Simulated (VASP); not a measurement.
**A VASP 6.6.1 single-point calculation on SrZrO3**

INCAR

```
AMIX = 0.6
LREAL = .FALSE.
NELM = 120
LWAVE = .FALSE.
ISIF = 2
LCHARG = .FALSE.
ENCUT = 520
IBRION = -1
NBANDS = 28
PREC = Accurate
GGA = PE
ISMEAR = -1
SIGMA = 0.02
NSW = 0
LASPH = .TRUE.
EDIFF = 1E-7
```

KPOINTS

```
KPOINTS created by Atomic Simulation Environment
0
Gamma
6 6 6
0 0 0
```

POSCAR

```
Sr Zr O
 1.0000000000000000
     4.1061909189000003    0.0000000000000000    0.0000000000000000
     0.0000000000000000    4.1061909189000003    0.0000000000000000
     0.0000000000000000    0.0000000000000000    4.1669308825000000
 Sr  Zr  O
   1   1   3
Cartesian
  0.0000000000000000  0.0000000000000000  0.0000000000000000
  2.0530954594500002  2.0530954594500002  2.0834654412500000
  2.0530954594500002  2.0530954594500002  0.0000000000000000
  2.0530954594500002  0.0000000000000000  2.0834654412500000
  0.0000000000000000  2.0530954594500002  2.0834654412500000
```

The recommended PBE PAW datasets give the neutral cell 40 valence electrons.

Command

```
mpirun -np 1 vasp_std
```

Task: How does this run end, and what does it give?

Result: It converged. Results: gap between bands v and c on the k mesh 3.34 eV; least direct gap on the k mesh 3.62 eV; pressure 5.9 GPa. Band v is the last that the valence electrons fill when counted band by band, and c is the next.

OSZICAR

```
N       E                     dE             d eps       ncg     rms          rms(c)
DAV:   1     0.308532592515E+03    0.30853E+03   -0.22495E+04  2240   0.143E+03
DAV:   2    -0.279724530472E+02   -0.33651E+03   -0.32591E+03  2808   0.361E+02
DAV:   3    -0.481560696661E+02   -0.20184E+02   -0.20105E+02  3492   0.809E+01
DAV:   4    -0.486624577631E+02   -0.50639E+00   -0.50564E+00  3224   0.106E+01
DAV:   5    -0.486701670258E+02   -0.77093E-02   -0.77082E-02  3196   0.116E+00    0.323E+01
DAV:   6    -0.445816694633E+02    0.40885E+01   -0.85151E+01  2780   0.546E+01    0.186E+01
DAV:   7    -0.413306177605E+02    0.32511E+01   -0.22293E+01  2460   0.265E+01    0.110E+01
DAV:   8    -0.413017471847E+02    0.28871E-01   -0.11146E+00  2576   0.776E+00    0.280E+00
DAV:   9    -0.412933055596E+02    0.84416E-02   -0.12034E-01  3172   0.214E+00    0.676E-01
DAV:  10    -0.412936533279E+02   -0.34777E-03   -0.51920E-03  2992   0.551E-01    0.248E-01
DAV:  11    -0.412937310242E+02   -0.77696E-04   -0.17020E-03  2892   0.297E-01    0.122E-01
DAV:  12    -0.412936779964E+02    0.53028E-04   -0.33460E-04  3092   0.127E-01    0.484E-02
DAV:  13    -0.412936925244E+02   -0.14528E-04   -0.46042E-05  3104   0.416E-02    0.147E-02
DAV:  14    -0.412936946530E+02   -0.21287E-05   -0.34534E-06  3260   0.119E-02    0.838E-03
DAV:  15    -0.412936966805E+02   -0.20274E-05   -0.85374E-07  3052   0.681E-03    0.178E-03
DAV:  16    -0.412936967778E+02   -0.97370E-07   -0.10502E-07  1684   0.200E-03
   1 F= -.41293697E+02 E0= -.41293697E+02  d E =-.627403E-14
```

Standard output (part)

```
POSCAR found type information on POSCAR SrZrO
 POSCAR found :  3 types and       5 ions
 LDA part: xc-table for (Slater+PW92), standard interpolation
 POSCAR, INCAR and KPOINTS ok, starting setup
 WAVECAR not read
 entering main loop
```

On sound settings PBE gives a gap of 3.35 eV on its mesh and a pressure of 5.9 GPa for the intended cell.

The VASP run behind this (5 atoms in its input) needed 48 s of wall time on one MPI rank of Intel Xeon Platinum 8488C. The host was shared, so the time is rough.
